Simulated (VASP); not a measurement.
OSZICAR of a VASP run on ZnF$_{2}$ (rutile):

OSZICAR:
```
       N       E                     dE             d eps       ncg     rms          rms(c)
DAV:   1     0.597368913618E+03    0.59737E+03   -0.27808E+04  3131   0.233E+03
DAV:   2     0.357636170710E+02   -0.56161E+03   -0.54002E+03  3457   0.544E+02
DAV:   3    -0.281404466891E+02   -0.63904E+02   -0.63557E+02  3646   0.195E+02
DAV:   4    -0.294899479721E+02   -0.13495E+01   -0.13482E+01  3506   0.305E+01
DAV:   5    -0.295024878688E+02   -0.12540E-01   -0.12539E-01  3604   0.287E+00    0.156E+01
DAV:   6    -0.270224018139E+02    0.24801E+01   -0.73979E+00  5036   0.459E+01    0.100E+01
DAV:   7    -0.270900516668E+02   -0.67650E-01   -0.19489E+00  3149   0.102E+01    0.588E+00
DAV:   8    -0.270843938745E+02    0.56578E-02   -0.62996E-01  4772   0.159E+01    0.167E+00
DAV:   9    -0.270330521450E+02    0.51342E-01   -0.20203E-01  5348   0.140E+01    0.221E-01
DAV:  10    -0.270368802917E+02   -0.38281E-02   -0.44327E-02  4166   0.203E+00    0.197E-01
DAV:  11    -0.270362565539E+02    0.62374E-03   -0.30331E-03  4745   0.117E+00    0.378E-02
DAV:  12    -0.270363096883E+02   -0.53134E-04   -0.58317E-04  3324   0.210E-01    0.214E-02
DAV:  13    -0.270363001957E+02    0.94927E-05   -0.58099E-05  3688   0.209E-01    0.632E-03
DAV:  14    -0.270363006163E+02   -0.42064E-06   -0.35531E-06  4585   0.293E-02    0.548E-03
DAV:  15    -0.270363001681E+02    0.44824E-06   -0.24783E-06  3906   0.587E-02    0.270E-03
DAV:  16    -0.270363001217E+02    0.46371E-07   -0.14857E-06  3520   0.968E-03    0.827E-04
DAV:  17    -0.270363001119E+02    0.97480E-08   -0.12088E-08  1858   0.350E-03
   1 F= -.27036300E+02 E0= -.27036300E+02  d E =0.000000E+00
```

Q: Which electronic solver shows in the log?

A: It is blocked Davidson (ALGO = Normal, or the opening steps of other solvers). The INCAR had ALGO = Normal.

Q: Can the final energy be trusted as converged?

A: Self-consistency was reached. It stopped with EDIFF = 1E-7, NELM = 100 (LDA (Ceperley-Alder, Perdew-Zunger), plane waves, VASP's LDA PAW potentials (set 64)).

The compound is ZnF2 in the rutile structure. It was relaxed first.
